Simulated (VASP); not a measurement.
Output of a VASP run:

### OSZICAR
```
...
   4 F= -.56088728E+02 E0= -.56088728E+02  d E =-.486147E-01
       N       E                     dE             d eps       ncg     rms          rms(c)
DAV:   1    -0.560912143980E+02   -0.24842E-02   -0.14491E+00   684   0.541E+00    0.380E-01
DAV:   2    -0.560945175368E+02   -0.33031E-02   -0.50878E-02   797   0.104E+00    0.172E-01
DAV:   3    -0.560945407741E+02   -0.23237E-04   -0.22797E-03  1048   0.158E-01    0.939E-02
DAV:   4    -0.560945054912E+02    0.35283E-04   -0.19128E-04   952   0.679E-02    0.346E-02
DAV:   5    -0.560945038895E+02    0.16017E-05   -0.75036E-05   784   0.354E-02
   5 F= -.56094504E+02 E0= -.56094504E+02  d E =-.577547E-02
       N       E                     dE             d eps       ncg     rms          rms(c)
DAV:   1    -0.560900548228E+02    0.44507E-02   -0.28598E+00   684   0.781E+00    0.536E-01
DAV:   2    -0.560965398233E+02   -0.64850E-02   -0.10099E-01   797   0.150E+00    0.242E-01
DAV:   3    -0.560965884128E+02   -0.48589E-04   -0.46772E-03  1048   0.249E-01    0.132E-01
DAV:   4    -0.560965073234E+02    0.81089E-04   -0.39321E-04   976   0.114E-01    0.490E-02
DAV:   5    -0.560965067365E+02    0.58689E-06   -0.16744E-04   896   0.573E-02    0.137E-02
DAV:   6    -0.560965225487E+02   -0.15812E-04   -0.73211E-05   663   0.256E-02    0.927E-03
DAV:   7    -0.560965328478E+02   -0.10299E-04   -0.66575E-06   504   0.123E-02    0.506E-03
DAV:   8    -0.560965575438E+02   -0.24696E-04   -0.69342E-06   526   0.890E-03    0.184E-03
DAV:   9    -0.560965677087E+02   -0.10165E-04   -0.28058E-06   500   0.602E-03    0.170E-03
DAV:  10    -0.560965859352E+02   -0.18226E-04   -0.31029E-06   511   0.523E-03    0.108E-03
DAV:  11    -0.560965982120E+02   -0.12277E-04   -0.21723E-06   510   0.391E-03    0.571E-04
DAV:  12    -0.560966057350E+02   -0.75231E-05   -0.13730E-06   493   0.304E-03
   6 F= -.56096606E+02 E0= -.56096606E+02  d E =-.787732E-02
       N       E                     dE             d eps       ncg     rms          rms(c)
DAV:   1    -0.560965004298E+02    0.97782E-04   -0.11461E-01   684   0.160E+00    0.107E-01
DAV:   2    -0.560967600856E+02   -0.25966E-03   -0.40264E-03   796   0.310E-01    0.485E-02
DAV:   3    -0.560967616719E+02   -0.15863E-05   -0.18059E-04  1056   0.482E-02    0.263E-02
DAV:   4    -0.560967602307E+02    0.14412E-05   -0.10581E-05   528   0.226E-02
   7 F= -.56096760E+02 E0= -.56096760E+02  d E =-.803181E-02
       N       E                     dE             d eps       ncg     rms          rms(c)
DAV:   1    -0.560970085364E+02   -0.24686E-03   -0.22597E-01   684   0.226E+00    0.151E-01
DAV:   2    -0.560975697505E+02   -0.56121E-03   -0.80856E-03   806   0.436E-01    0.684E-02
DAV:   3    -0.560975773156E+02   -0.75651E-05   -0.29652E-04  1079   0.583E-02    0.367E-02
DAV:   4    -0.560975734948E+02    0.38208E-05   -0.21849E-05   656   0.295E-02
   8 F= -.56097573E+02 E0= -.56097573E+02  d E =-.813264E-03
       N       E                     dE             d eps       ncg     rms          rms(c)
DAV:   1    -0.560967635625E+02    0.81375E-03   -0.48647E-01   684   0.333E+00    0.223E-01
DAV:   2    -0.560979646385E+02   -0.12011E-02   -0.17487E-02   806   0.645E-01    0.101E-01
DAV:   3    -0.560979865128E+02   -0.21874E-04   -0.68405E-04  1096   0.894E-02    0.534E-02
DAV:   4    -0.560979784574E+02    0.80554E-05   -0.50815E-05   776   0.426E-02
   9 F= -.56097978E+02 E0= -.56097978E+02  d E =-.121823E-02
```

### OUTCAR
```
------------------------ aborting loop because EDIFF is reached ----------------------------------------
  FORCE on cell =-STRESS in cart. coord.  units (eV):
  Direction    XX          YY          ZZ          XY          YZ          ZX
  --------------------------------------------------------------------------------------
  Total       -2.1165085     -2.1165085     -0.2616150      0.0000000     -0.0000000      0.0000000
  in kB       -5.7759640     -5.7759640     -0.7139489      0.0000000     -0.0000000      0.0000000
  external PRESSURE =      -4.0886256 kB  Pullay stress =       0.0000000 kB
  volume of cell :      587.09
      direct lattice vectors                 reciprocal lattice vectors
     4.217511789  0.000000000  0.000000000     0.237106628  0.000000000  0.000000000
     0.000000000  4.217511789  0.000000000     0.000000000  0.237106628  0.000000000
     0.000000000  0.000000000 33.006046293     0.000000000  0.000000000  0.030297479
  FREE ENERGIE OF THE ION-ELECTRON SYSTEM (eV)
  ---------------------------------------------------
  free  energy   TOTEN  =       -56.0979784574 eV

  energy  without entropy=      -56.0979784574  energy(sigma->0) =      -56.09797846

 reached required accuracy - stopping structural energy minimisation
```
(Selected blocks of OUTCAR.)

POSCAR:
```
CaSe(100) slab
1
    4.2175117893     0.0000000000     0.0000000000
    0.0000000000     4.2175117893    -0.0000000000
   -0.0000000000    -0.0000000000    33.0060462931
Ca Se
6 6
Direct
  0.0000000000   0.5000000000   0.2741150000
  0.5000000000   0.0000000000   0.3644690000
  0.0000000000   0.5000000000   0.4548230000
  0.5000000000   0.0000000000   0.5451770000
  0.0000000000   0.5000000000   0.6355310000
  0.5000000000   0.0000000000   0.7258850000
  0.0000000000   0.5000000000   0.3644690000
  0.5000000000   0.0000000000   0.2741150000
  0.0000000000   0.5000000000   0.5451770000
  0.5000000000   0.0000000000   0.4548230000
  0.0000000000   0.5000000000   0.7258850000
  0.5000000000   0.0000000000   0.6355310000
```

Question: Write an INCAR and KPOINTS that could have produced this output.

Answer: Several could match; the one computed here: the input of the run itself, PBE GGA, plane waves, VASP's PBE PAW potentials (set 64).

File KPOINTS:
```
Automatic mesh
0
Gamma
5 5 1
0 0 0
```

INCAR:
```
ALGO = Normal
DIPOL = 0.5 0.5 0.5
EDIFF = 1E-5
EDIFFG = -0.03
ENCUT = 400
GGA = PE
IBRION = 2
IDIPOL = 3
ISIF = 2
ISMEAR = 0
LASPH = .True.
LCHARG = .False.
LDIPOL = .True.
LMAXMIX = 4
LREAL = .False.
LWAVE = .True.
NELM = 100
NELMIN = 4
NSW = 50
PREC = Normal
SIGMA = 0.05
SYSTEM = CaSe(100) slab
```

POTCAR, in this order: Ca_sv Se (PBE.64 set). Program: vasp_std.

The cell is a thin slab with vacuum, built from CaSe (rock salt): (100) face.
